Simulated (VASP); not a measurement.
# GeC₂H₃F: constrained RPA: how the levels kept from screening move one pair's Coulomb integrals

GeC₂H₃F, molecule in box, 7 atoms in the cell. PBE, constrained RPA for the effective Coulomb interaction; PAW potentials C_GW, Ge_d_GW, F_GW, H_GW (PBE set).

Room added around the molecule (Å): 8; Target states: HOMO and LUMO; Empty bands asked for: 438; Cutoff of the response function (eV): 80.

## Input

INCAR.step1:
```
  ALGO = Normal
  EDIFF = 1E-7
  ENCUT = 490
  GGA = PE
  ISMEAR = -1
  LASPH = T
  LCHARG = F
  LWAVE = T
  NELM = 150
  PREC = Accurate
  SIGMA = 0.02
```

INCAR.step2, as INCAR.step1 but for:
```
- NELM = 150
+ LOPTICS = T
+ NBANDS = 454
+ NELM = 40
+ NELMIN = 12
```

INCAR.step3:
```
  ALGO = CRPA
  ENCUT = 490
  ENCUTGW = 80
  GGA = PE
  ISMEAR = -1
  LASPH = T
  LCHARG = F
  LOCALIZED_BASIS = BLOCH
  LWAVE = F
  NBANDS = 456
  NTARGET_STATES = 16 17
  PREC = Accurate
  PRECFOCK = Fast
  SIGMA = 0.02
```

INCAR.step4, as INCAR.step3 but for:
```
+ NCRPA_BANDS = 16 17
```

INCAR.step5 to INCAR.step6 change the same tag again: NCRPA_BANDS = 15 16 17 18, 14 15 16 17 18 19.

KPOINTS:
```
k-points
0
Gamma
  1 1 1
```

POSCAR:
```
GeH3C2F
1.0
   12.3400000000      0.0000000000      0.0000000000
    0.0000000000     11.0500000000      0.0000000000
    0.0000000000      0.0000000000     10.6900000000
C Ge F H
2 1 1 3
Direct
    0.6091207400      0.4117104100      0.5890926100
    0.5332374400      0.4671040800      0.5473152400
    0.4158630500      0.5578280500      0.4830121600
    0.3240153900      0.4545248900      0.4216651100
    0.6759846100      0.3619909500      0.6258465900
    0.3566572100      0.6253665100      0.5875771700
    0.4522163700      0.6380090500      0.3741534100
```

Commands (each step's output is kept before the next begins):
```
cat potpaw_PBE.64/C_GW/POTCAR potpaw_PBE.64/Ge_d_GW/POTCAR potpaw_PBE.64/F_GW/POTCAR potpaw_PBE.64/H_GW/POTCAR > POTCAR
cp INCAR.step1 INCAR
mpirun -np 4 vasp_std > vasp.out
cp INCAR.step2 INCAR
mpirun -np 4 vasp_std > vasp.out
cp INCAR.step3 INCAR
mpirun -np 4 vasp_std > vasp.out
rm WFULL*.tmp
cp INCAR.step4 INCAR
mpirun -np 4 vasp_std > vasp.out
rm WFULL*.tmp
cp INCAR.step5 INCAR
mpirun -np 4 vasp_std > vasp.out
rm WFULL*.tmp
cp INCAR.step6 INCAR
mpirun -np 4 vasp_std > vasp.out
```

## Result

- Smallest screened Coulomb mean in the table (eV): 6.53
- Largest (eV): 6.61

The same integrals with different levels kept from screening:

| Transitions left out of the screening | Number of target states | Screened Coulomb mean (eV) | Screened exchange between states (eV) | Bare exchange between states (eV) |
|---|---|---|---|---|
| nothing | 2 | 6.53 | 0.11 | 0.13 |
| HOMO and LUMO (bands 16 to 17) | 2 | 6.53 | 0.11 | 0.13 |
| HOMO-1 to LUMO+1 (bands 15 to 18) | 2 | 6.60 | 0.12 | 0.13 |
| HOMO-2 to LUMO+2 (bands 14 to 19) | 2 | 6.61 | 0.12 | 0.13 |

Target levels:

| Band | Energy (eV) | Occupation |
|---|---|---|
| 16 | -7.05 | 1.00 |
| 17 | -1.54 | 0.00 |

VASP 6.6.1 took 363 s on 4 cores (Intel Xeon Platinum 8488C (Sapphire Rapids)), a shared host.
